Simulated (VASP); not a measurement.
# BiTeBr in VASP: single point with PBE0

Aim: the single point of BiTeBr with PBE0.

Everything below comes from runs of VASP 6.6.1. Logs are shortened: lines on timing, memory, paths and dates and some standing lists are left out, and cuts for length are marked.

**1. The cell of the first run**

The cell holds a slab with vacuum, 3 atoms: a = 4.228 Å, b = 4.228 Å, c = 30.900 Å, α = 90.00°, β = 90.00°, γ = 120.00°.

**2. Single point, PBE0**

File POSCAR:

```
BiTeBr
1.0
    4.2283714997      0.0000000000      0.0000000000
   -2.1141857498      3.6618771354      0.0000000000
    0.0000000000      0.0000000000     30.9000000000
Bi Te Br
1 1 1
Direct
    0.3333333333      0.6666666667      0.5025204869
    0.6666666667      0.3333333333      0.5623106309
    0.6666666667      0.3333333333      0.4376893691
```

File INCAR.step1:

```
ALGO     = Normal         # electronic algorithm
DIPOL    = 0.5 0.5 0.501
EDIFF    = 1E-5           # SCF threshold, eV
ENCUT    = 520            # plane-wave cutoff, eV
GGA      = PE             # functional
IDIPOL   = 3            
ISIF     = 2              # what is computed and relaxed
ISMEAR   = 0              # smearing method
LASPH    = True           # aspherical terms in the spheres
LDIPOL   = True         
LREAL    = False          # projectors in reciprocal space
LUSENCCL = False        
LWAVE    = True           # write WAVECAR
NBANDS   = 21             # bands
NELM     = 100            # most SCF steps
PREC     = Accurate       # precision mode
SIGMA    = 0.01           # smearing width, eV
```

File INCAR.step2:

```
AEXX     = 0.25           # exact-exchange fraction
ALGO     = Normal         # electronic algorithm
DIPOL    = 0.5 0.5 0.501
EDIFF    = 1E-7           # SCF threshold, eV
ENCUT    = 520            # plane-wave cutoff, eV
GGA      = PE             # functional
IDIPOL   = 3            
ISIF     = 2              # what is computed and relaxed
ISMEAR   = 0              # smearing method
ISTART   = 1            
LASPH    = True           # aspherical terms in the spheres
LCHARG   = True           # write CHGCAR
LDIPOL   = True         
LELF     = True           # ELF
LHFCALC  = True           # exact exchange
LREAL    = False          # projectors in reciprocal space
LUSENCCL = False        
LVACPOTAV= True         
LVHAR    = True         
LWAVE    = False          # write WAVECAR
NBANDS   = 21             # bands
NELM     = 100            # most SCF steps
PREC     = Accurate       # precision mode
PRECFOCK = Normal       
SIGMA    = 0.01           # smearing width, eV
```

File KPOINTS:

```
k-points
0
Gamma
  3 3 1
```

Potentials or basis: VASP PAW PBE potentials, release 64 (Bi_d, Te, Br).

Started as:

```sh
> cat potpaw_PBE.64/Bi_d/POTCAR potpaw_PBE.64/Te/POTCAR potpaw_PBE.64/Br/POTCAR > POTCAR
> cp INCAR.step1 INCAR
> mpirun -np 1 vasp_std > vasp.out
> cp INCAR.step2 INCAR
> mpirun -np 1 vasp_std > vasp.out
```

OUTCAR:

```text
AEXX = 0.25
   EDIFF = 1E-7
   ENCUT = 520
   GGA = PE
   ISIF = 2
   ISMEAR = 0
   ISTART = 1
   LASPH = True
   LHFCALC = True
   LREAL = False
   NELM = 100
   PREC = Accurate
   PRECFOCK = Normal

 ion  position               nearest neighbor table
   1  0.333  0.667  0.503-   2 3.06   2 3.06   2 3.06   3 3.16   3 3.16   3 3.16
   2  0.667  0.333  0.562-   1 3.06   1 3.06   1 3.06
   3  0.667  0.333  0.438-   1 3.16   1 3.16   1 3.16

  LATTYP: Found a hexagonal cell.
 ALAT       =     4.2283714997
 C/A-ratio  =     7.3077779477

  Lattice vectors:

 A1 = (   4.2283714997,   0.0000000000,   0.0000000000)
 A2 = (  -2.1141857498,   3.6618771354,   0.0000000000)
 A3 = (   0.0000000000,   0.0000000000,  30.9000000000)

Analysis of symmetry for initial positions (statically):
=====================================================================
 Subroutine PRICEL returns:
 Original cell was already a primitive cell.

 Routine SETGRP: Setting up the symmetry group for a
 hexagonal supercell.

 Subroutine GETGRP returns: Found  6 space group operations
 (whereof  6 operations were pure point group operations)
 out of a pool of 24 trial point group operations.

The static configuration has the point symmetry C_3v.

Analysis of symmetry for dynamics (positions and initial velocities):
=====================================================================
 Subroutine PRICEL returns:
 Original cell was already a primitive cell.

 Routine SETGRP: Setting up the symmetry group for a
 hexagonal supercell.

 Subroutine GETGRP returns: Found  6 space group operations
 (whereof  6 operations were pure point group operations)
 out of a pool of 24 trial point group operations.

The dynamic configuration has the point symmetry C_3v.

 Subroutine INISYM returns: Found  6 space group operations
 (whereof  6 operations are pure point group operations),
 and found     1 'primitive' translations

----------------------------------------------------------------------------------------

                                     Primitive cell

  volume of cell :     478.4487

  direct lattice vectors                    reciprocal lattice vectors
     4.228371500  0.000000000  0.000000000     0.236497668  0.136541992 -0.000000000
    -2.114185750  3.661877135  0.000000000     0.000000000  0.273083985  0.000000000
     0.000000000  0.000000000 30.900000000     0.000000000 -0.000000000  0.032362460

  length of vectors
     4.228371500  4.228371500 30.900000000     0.273083985  0.273083985  0.032362460

  position of ions in fractional coordinates (direct lattice)
     0.333333333  0.666666667  0.502520487
     0.666666667  0.333333333  0.562310631
     0.666666667  0.333333333  0.437689369

  ion indices of the primitive-cell ions
   primitive index   ion index
                 1           1
                 2           2
                 3           3

----------------------------------------------------------------------------------------

 KPOINTS: k-points

Automatic generation of k-mesh.
 Grid dimensions read from file:
 generate k-points for:    3    3    1

 Generating k-lattice:

  Cartesian coordinates                     Fractional coordinates (reciprocal lattice)
     0.078832556  0.045513997 -0.000000000     0.333333333  0.000000000  0.000000000
     0.000000000  0.091027995  0.000000000     0.000000000  0.333333333  0.000000000
     0.000000000 -0.000000000  0.032362460     0.000000000  0.000000000  1.000000000

  Length of vectors
     0.091027995  0.091027995  0.032362460

  Shift w.r.t. Gamma in fractional coordinates (k-lattice)
     0.000000000  0.000000000  0.000000000

 Subroutine IBZKPT returns following result:
 ===========================================

 Found      3 irreducible k-points:

 Following reciprocal coordinates:
            Coordinates               Weight
  0.000000  0.000000  0.000000      1.000000
  0.333333  0.000000  0.000000      6.000000
  0.333333  0.333333  0.000000      2.000000
   k-points           NKPTS =      3   k-points in BZ     NKDIM =      9   number of bands    NBANDS=     21
   number of dos      NEDOS =    301   number of ions     NIONS =      3
   total plane-waves  NPLWV = 245760
   dimension x,y,z NGX =    32 NGY =   32 NGZ =  240
   dimension x,y,z NGXF=    64 NGYF=   64 NGZF=  480
   ions per type =               1   1   1
   NGX,Y,Z   is equivalent  to a cutoff of  12.58, 12.58, 12.91 a.u.
   NGXF,Y,Z  is equivalent  to a cutoff of  25.16, 25.16, 25.82 a.u.
 SYSTEM =  unknown system
   PREC   = accura    normal or accurate (medium, high low for compatibility)
   ISTART =      1    job   : 0-new  1-cont  2-samecut
   ICHARG =      0    charge: 1-file 2-atom 10-const
   ISPIN  =      1    spin polarized calculation?
   LNONCOLLINEAR =      F non collinear calculations
   LSORBIT =      F    spin-orbit coupling
   LASPH  =      T    aspherical Exc in radial PAW
   ENCUT  =  520.0 eV  38.22 Ry    6.18 a.u.   7.86  7.86 57.45*2*pi/ulx,y,z
   NELM   =    100;   NELMIN=  2; NELMDL=  0     # of ELM steps
   EDIFF  = 0.1E-06   stopping-criterion for ELM
   LREAL  =      F    real-space projection
   EDIFFG = 0.1E-05   stopping-criterion for IOM
   NSW    =      0    number of steps for IOM
   IBRION =     -1    ionic relax: 0-MD 1-quasi-New 2-CG
   NFREE  =      0    steps in history (QN), initial steepest desc. (CG)
   ISIF   =      2    stress and relaxation
   ISYM   =      3    0-nonsym 1-usesym 2-fastsym
   POTIM  = 0.5000    time-step for ionic-motion
   TEBEG  =    0.0;   TEEND  =   0.0 temperature during run
   PSTRESS=    0.0 pullay stress
   NELECT =      28.0000    total number of electrons
   NUPDOWN=      -1.0000    fix difference up-down
   EMIN   =  10.00;   EMAX   =-10.00  energy-range for DOS
   EFERMI =   0.00;   METHOD = LEGACY
   ISMEAR =     0;   SIGMA  =   0.01  broadening in eV -4-tet -1-fermi 0-gaus
   EFERMI_NEDOS =   21; number of points for ismear=-14 and -15
   IALGO  =     38    algorithm
   IMIX   =      1    mixing-type and parameters
     AMIX     =   0.40;   BMIX     =  1.00
     AMIX_MAG =   1.60;   BMIX_MAG =  1.00
  volume/ion in A,a.u.               =     159.48      1076.24
  Fermi-wavevector in a.u.,A,eV,Ry     =   0.635598  1.201106  5.496544  0.403985
  Thomas-Fermi vector in A             =   1.699985
   LORBIT       =      0    0 simple, 1 ext, 2 COOP (PROOUT), +10 PAW based schemes
   GGA     = PE    functional components
   LHFCALC =     T    Hartree Fock is set to
   PRECFOCK=normal    Normal, Fast or Accurate (Low or Medium for compatibility)
   ENCUT4O =  -1.0   cutoff for four orbital integrals eV
   NKREDX  =     1    reduce k-point grid by
   NKREDY  =     1    reduce k-point grid by
   NKREDZ  =     1    reduce k-point grid by
   AEXX    =    0.2500 exact exchange contribution
   HFSCREEN=    0.0000 screening length (either q_TF or 0.3 A-1)
   HFSCREENC=   0.0000 screening length for correlation (either q_TF or 0.3 A-1)
   ENCUTFOCK=  -1.0 apply spherical cutoff to Coloumb kernel
   IVDW    =     0    specifies the selected vdW correction
   LEPSILON=     F    determine dielectric tensor
   LRPA    =     F    only Hartree local field effects (RPA)
 non-spin polarized calculation
 Gauss-broadening in eV      SIGMA  =   0.01
  energy-cutoff  :      520.00
  volume of cell :      478.45
 maximum number of plane-waves:     12924
 NGX is ok and might be reduce to    32
  NGX = 24; NGY = 24; NGZ =180

 number of electron      27.9999999 magnetization

 dipolmoment           0.000000      0.000000     -0.096732 electrons x Angstroem

 Free energy of the ion-electron system (eV)
  ---------------------------------------------------
  ext. energy  EPLUGINS =         0.00000000
  ---------------------------------------------------
  free energy    TOTEN  =       -13.34447654 eV

  energy without entropy =      -13.34447654  energy(sigma->0) =      -13.34447654

 E-fermi :  -4.9699     XC(G=0):  -1.7915

 val. band max:       -5.0499778702   @ k =   0.0000   0.0000   0.0000
 cond. band min:      -1.8688666157   @ k =   0.3333   0.3333   0.0000
 fundamental gap:      3.1811112545
 Fermi energy:        -4.9699128426

 k-point     1 :       0.0000    0.0000    0.0000
  band No.  band energies     occupation
      1     -29.5658      2.00000
      2     -29.5658      2.00000
      3     -29.5406      2.00000
      4     -29.5363      2.00000
      5     -29.5363      2.00000
      6     -20.2547      2.00000
[... 13 lines left out ...]
     20       2.4163      0.00000
     21       2.6046      0.00000

 k-point     2 :       0.3333    0.0000    0.0000
  band No.  band energies     occupation
      1     -29.5704      2.00000
      2     -29.5514      2.00000
      3     -29.5475      2.00000
      4     -29.5374      2.00000
      5     -29.5315      2.00000
      6     -19.9451      2.00000
[... 13 lines left out ...]
     20       3.2282      0.00000
     21       3.6505      0.00000

 k-point     3 :       0.3333    0.3333    0.0000
  band No.  band energies     occupation
      1     -29.5640      2.00000
      2     -29.5533      2.00000
      3     -29.5460      2.00000
      4     -29.5427      2.00000
      5     -29.5289      2.00000
      6     -19.7859      2.00000
[... 13 lines left out ...]
     20       4.5203      0.00000
     21       4.7280      0.00000

------------------------ aborting loop because EDIFF is reached ----------------------------------------

  FORCE on cell =-STRESS in cart. coord.  units (eV):
  Direction    XX          YY          ZZ          XY          YZ          ZX
  --------------------------------------------------------------------------------------
  -------------------------------------------------------------------------------------
  Total       -0.4423560     -0.4423560     -1.6431294     -0.0000000     -0.0000000      0.0000000
  in kB       -1.4813140     -1.4813140     -5.5023343     -0.0000000     -0.0000000      0.0000000
  external PRESSURE =      -2.8216541 kB  Pullay stress =       0.0000000 kB

 VOLUME and BASIS-vectors are now :
 -----------------------------------------------------------------------------
  energy-cutoff  :      520.00
  volume of cell :      478.45
      direct lattice vectors                 reciprocal lattice vectors
     4.228371500  0.000000000  0.000000000     0.236497668  0.136541992 -0.000000000
    -2.114185750  3.661877135  0.000000000     0.000000000  0.273083985  0.000000000
     0.000000000  0.000000000 30.900000000     0.000000000 -0.000000000  0.032362460

 POSITION                                       TOTAL-FORCE (eV/Angst)
 -----------------------------------------------------------------------------------
     -0.00000      2.44125     15.52788        -0.000000      0.000000      0.327313
      2.11419      1.22063     17.37540         0.000000      0.000000     -0.569461
      2.11419      1.22063     13.52460        -0.000000      0.000000      0.242148
 -----------------------------------------------------------------------------------
    total drift:                                0.000000     -0.000000      0.000094

  FREE ENERGIE OF THE ION-ELECTRON SYSTEM (eV)
  ---------------------------------------------------
  free  energy   TOTEN  =       -13.3444765360 eV

  energy  without entropy=      -13.3444765360  energy(sigma->0) =      -13.34447654

 vacuum level on the upper side and lower side of the slab         1.503         2.659
```

Run time: 2.8 min. Hardware: 1 × NVIDIA H100 80GB with 1 thread of AMD EPYC 7R13 (Zen 3), shared host; peak memory 1.5 GiB.

Results:

```yaml
Free_energy: -13.3445 eV
Largest_force: 0.569 eV/Å
Band_gap_on_the_k_mesh: 3.18 eV (least direct gap 3.65 eV)
```

Forces on the atoms (eV/Å):
```
Bi   0.000  0.000  0.327
Te   0.000  0.000 -0.569
Br   0.000  0.000  0.242
```

Levels at points of the mesh, in eV from the valence-band top:
| k point | band 12 | band 13 | band 14 | band 15 | band 16 | band 17 |
| --- | --- | --- | --- | --- | --- | --- |
| (0.00, 0.00, 0.00) | -0.62 | 0.00 | 0.00 | 3.65 | 3.87 | 3.87 |

Caveat: the k points lie up to 0.57 Å⁻¹ apart; the PAW data sets were made with another functional, which shifts forces and pressure a little; spin-orbit coupling is left out, which moves the levels of the heavy elements.
